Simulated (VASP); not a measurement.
A 70-atom supercell of SiC (4h) holds Si vacancy with a neighbouring C vacancy in charge state -1. Its energy is computed twice, with the total moment held at 1 and at 3 μB, each time at fixed atomic positions from a PBE relaxation. Computed with HSE06 screened hybrid, VASP's PBE PAW potentials (set 64) (plane waves; VASP 6.6.1). Run with PREC = Normal, LREAL = Auto, ISYM = 0, NELECT = 281.0, EDIFF = 1E-5, 400 eV cut-off, 1×1×1 Γ-centred mesh, Gaussian smearing of 0.050 eV, potentials Si C.

The cell is charged, with a uniform compensating background. The supercell is sampled at Γ alone, which is coarse: total energies, pressure and levels can be off, energies of defects by several tenths of an eV.

### Question
Which spin state lies lower, and by how much?

### Answer
The state with 1 μB lies lower, by 0.50 eV.

The cell is a supercell with a defect, built from SiC (4h). The cell's shape comes from a PBE relaxation.
